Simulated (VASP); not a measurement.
Computed with PBEsol GGA, VASP's PBE PAW potentials (set 64) (plane waves; VASP 6.6.1).

The input files of a VASP run:

KPOINTS:
```
Automatic mesh
0
Gamma
10 10 10
0 0 0
```

POSCAR:
```
TmTe
2.9963260
  0.0000000000   1.0000001542   1.0000001542
  0.9900001526   0.0000000000   1.0000001542
  0.9900001526   1.0000001542   0.0000000000
Tm Te
1 1
Direct
  0.5000000000   0.5000000000   0.5000000000
  0.0000000000   0.0000000000   0.0000000000
```

### INCAR
```
# general
SYSTEM   =  TmTe
PREC     =  Accurate
ENCUT    =  480
LREAL    =  .FALSE.
LASPH    =  .TRUE.

# electronic loop
EDIFF    =  1E-7
NELM     =  100
ALGO     =  Normal
LMAXMIX  =  6

# smearing
ISMEAR   =  1
SIGMA    =  0.1

# functional
GGA      =  PS

# ions
ISIF     =  2

# output
LWAVE    =  .FALSE.
LCHARG   =  .FALSE.
```

POTCAR, in this order: Tm_3 Te (PBE.64 set). Program: vasp_std.

Output of the run:

File OUTCAR:
```
 ion  position               nearest neighbor table
   1  0.500  0.500  0.500-   2 2.97   2 2.97   2 3.00   2 3.00   2 3.00   2 3.00
   2  0.000  0.000  0.000-   1 2.97   1 2.97   1 3.00   1 3.00   1 3.00   1 3.00
  LATTYP: Found a body centered tetragonal cell.
 ALAT       =     4.2374455197
 C/A-ratio  =     1.4000714268
 Subroutine PRICEL returns:
 Original cell was already a primitive cell.
 Subroutine GETGRP returns: Found 16 space group operations
The static configuration has the point symmetry D_4h.
The dynamic configuration has the point symmetry D_4h.
 Subroutine INISYM returns: Found 16 space group operations
 Subroutine IBZKPT returns following result:
 Found    102 irreducible k-points:

 Following reciprocal coordinates:
            Coordinates               Weight
  0.000000  0.000000  0.000000      1.000000
  0.100000  0.000000  0.000000      8.000000
  0.200000  0.000000  0.000000      8.000000
  0.300000  0.000000  0.000000      8.000000
  0.400000  0.000000  0.000000      8.000000
  0.500000  0.000000  0.000000      4.000000
  0.100000  0.100000  0.000000      4.000000
  0.200000  0.100000  0.000000     16.000000
  0.300000  0.100000 -0.000000     16.000000
  0.400000  0.100000  0.000000     16.000000
  0.500000  0.100000 -0.000000     16.000000
 -0.400000  0.100000  0.000000     16.000000
 -0.300000  0.100000 -0.000000     16.000000
 -0.200000  0.100000 -0.000000     16.000000
 -0.100000  0.100000 -0.000000      8.000000
  0.200000  0.200000  0.000000      4.000000
  0.300000  0.200000  0.000000     16.000000
  0.400000  0.200000  0.000000     16.000000
  0.500000  0.200000 -0.000000     16.000000
 -0.400000  0.200000 -0.000000     16.000000
 -0.300000  0.200000 -0.000000     16.000000
 -0.200000  0.200000 -0.000000      8.000000
  0.300000  0.300000  0.000000      4.000000
  0.400000  0.300000  0.000000     16.000000
  0.500000  0.300000 -0.000000     16.000000
 -0.400000  0.300000 -0.000000     16.000000
 -0.300000  0.300000 -0.000000      8.000000
  0.400000  0.400000  0.000000      4.000000
  0.500000  0.400000 -0.000000     16.000000
 -0.400000  0.400000 -0.000000      8.000000
  0.500000  0.500000  0.000000      2.000000
  0.000000  0.100000  0.100000      2.000000
  0.200000  0.100000  0.100000      4.000000
  0.300000  0.100000  0.100000      8.000000
  0.400000  0.100000  0.100000      8.000000
  0.500000  0.100000  0.100000      8.000000
 -0.400000  0.100000  0.100000      8.000000
 -0.300000  0.100000  0.100000      8.000000
 -0.200000  0.100000  0.100000      8.000000
 -0.100000  0.100000  0.100000      8.000000
   k-points           NKPTS =    102   k-points in BZ     NKDIM =    102   number of bands    NBANDS=     11
   number of dos      NEDOS =    301   number of ions     NIONS =      2
   total plane-waves  NPLWV =  27000
   dimension x,y,z NGX =    30 NGY =   30 NGZ =   30
   dimension x,y,z NGXF=    60 NGYF=   60 NGZF=   60
   ions per type =               1   1
   PREC   = accura    normal or accurate (medium, high low for compatibility)
   ISTART =      0    job   : 0-new  1-cont  2-samecut
   ICHARG =      2    charge: 1-file 2-atom 10-const
   ISPIN  =      1    spin polarized calculation?
   LNONCOLLINEAR =      F non collinear calculations
   LSORBIT =      F    spin-orbit coupling
   INIWAV =      1    electr: 0-lowe 1-rand  2-diag
   ENCUT  =  480.0 eV  35.28 Ry    5.94 a.u.   7.57  7.53  7.53*2*pi/ulx,y,z
   NELM   =    100;   NELMIN=  2; NELMDL= -5     # of ELM steps
   EDIFF  = 0.1E-06   stopping-criterion for ELM
   LREAL  =      F    real-space projection
   NLSPLINE    = F    spline interpolate recip. space projectors
...
```

File OSZICAR:
```
       N       E                     dE             d eps       ncg     rms          rms(c)
DAV:   1     0.506886987761E+02    0.50689E+02   -0.59841E+03  2252   0.109E+03
DAV:   2    -0.673229136226E+01   -0.57421E+02   -0.54152E+02  2962   0.280E+02
DAV:   3    -0.107368897429E+02   -0.40046E+01   -0.36997E+01  3567   0.466E+01
DAV:   4    -0.108756443360E+02   -0.13875E+00   -0.13311E+00  3463   0.661E+00
DAV:   5    -0.108792989499E+02   -0.36546E-02   -0.36272E-02  3249   0.100E+00    0.191E+01
DAV:   6    -0.108608176429E+02    0.18481E-01   -0.86156E-02  3639   0.264E+00    0.117E+01
DAV:   7    -0.108758041140E+02   -0.14986E-01   -0.59680E-02  3626   0.255E+00    0.369E-01
DAV:   8    -0.108731066168E+02    0.26975E-02   -0.14124E-02  3620   0.973E-01    0.818E-02
DAV:   9    -0.108731136658E+02   -0.70490E-05   -0.35524E-04  2793   0.158E-01    0.528E-02
DAV:  10    -0.108731119977E+02    0.16681E-05   -0.26767E-05  3585   0.469E-02    0.225E-02
DAV:  11    -0.108731113692E+02    0.62857E-06   -0.46249E-06  3647   0.173E-02    0.134E-02
DAV:  12    -0.108731109453E+02    0.42386E-06   -0.55954E-07  3606   0.710E-03    0.164E-03
DAV:  13    -0.108731109213E+02    0.24040E-07   -0.18737E-08  1791   0.129E-03
   1 F= -.10873111E+02 E0= -.10873147E+02  d E =0.107671E-03
```

OUTCAR:
```
------------------------ aborting loop because EDIFF is reached ----------------------------------------
  FORCE on cell =-STRESS in cart. coord.  units (eV):
  Direction    XX          YY          ZZ          XY          YZ          ZX
  --------------------------------------------------------------------------------------
  Total        0.6869292      0.0397013      0.0397013      0.0000000      0.0000000      0.0000000
  in kB       20.6628378      1.1942152      1.1942152      0.0000000      0.0000000      0.0000000
  external PRESSURE =       7.6837561 kB  Pullay stress =       0.0000000 kB
  volume of cell :       53.26
      direct lattice vectors                 reciprocal lattice vectors
     0.000000000  2.996326462  2.996326462    -0.168556568  0.166871002  0.166871002
     2.966363197  0.000000000  2.996326462     0.168556568 -0.166871002  0.166871002
     2.966363197  2.996326462  0.000000000     0.168556568  0.166871002 -0.166871002
  FREE ENERGIE OF THE ION-ELECTRON SYSTEM (eV)
  ---------------------------------------------------
  free  energy   TOTEN  =       -10.8731109213 eV

  energy  without entropy=      -10.8732185922  energy(sigma->0) =      -10.87314681
```
(Selected blocks of OUTCAR.)

OUTCAR:
```
 val. band max:        7.0987291015   @ k =  -0.1000   0.1000  -0.0000

 cond. band min:       7.1724845665   @ k =  -0.3000   0.4000   0.3000


 Fermi energy:         7.1338503112

 k-point     1 :       0.0000    0.0000    0.0000
  band No.  band energies     occupation
      1     -19.4056      2.00000
      2     -19.4051      2.00000
      3     -19.4051      2.00000
      4      -6.6123      2.00000
      5       4.9432      2.00000
      6       4.9432      2.00000
      7       4.9643      2.00000
      8       6.8166      2.00007
      9       6.8166      2.00007
     10       6.9001      2.00464
     11       7.5635     -0.00000

 k-point     2 :       0.1000    0.0000    0.0000
  band No.  band energies     occupation
      1     -19.4170      2.00000
      2     -19.4058      2.00000
      3     -19.4058      2.00000
      4      -6.5065      2.00000
      5       4.0957      2.00000
      6       4.5343      2.00000
      7       4.5495      2.00000
      8       7.0123      2.07089
      9       7.0143      2.07064
     10       7.0758      1.82217
     11       8.1042     -0.00000

 k-point     3 :       0.2000    0.0000    0.0000
  band No.  band energies     occupation
      1     -19.4473      2.00000
      2     -19.4074      2.00000
      3     -19.4068      2.00000
      4      -6.2099      2.00000
      5       2.6963      2.00000
      6       3.8461      2.00000
      7       3.8584      2.00000
      8       7.1835      0.26371
      9       7.4416     -0.00012
     10       7.4766     -0.00001
     11       9.3142      0.00000

 k-point     4 :       0.3000    0.0000    0.0000
  band No.  band energies     occupation
      1     -19.4843      2.00000
      2     -19.4094      2.00000
      3     -19.4080      2.00000
      4      -5.7915      2.00000
      5       1.4216      2.00000
      6       3.2706      2.00000
      7       3.2790      2.00000
      8       7.4670     -0.00003
      9       8.0716     -0.00000
...
```

The 4f electrons are frozen in the core of the lanthanide potential, so 4f levels, which can set the real gap, and their magnetism are missing. Unless said otherwise, spin-orbit coupling is left out, though it shifts the bands of the heavy elements here.

The structure comes from a computed database's TmTe entry (Fm-3m); how it stands against other phases isn't given here. This cell was strained or had an atom moved on purpose. The electron count is odd and the run is not spin-polarised, which forces a metal.
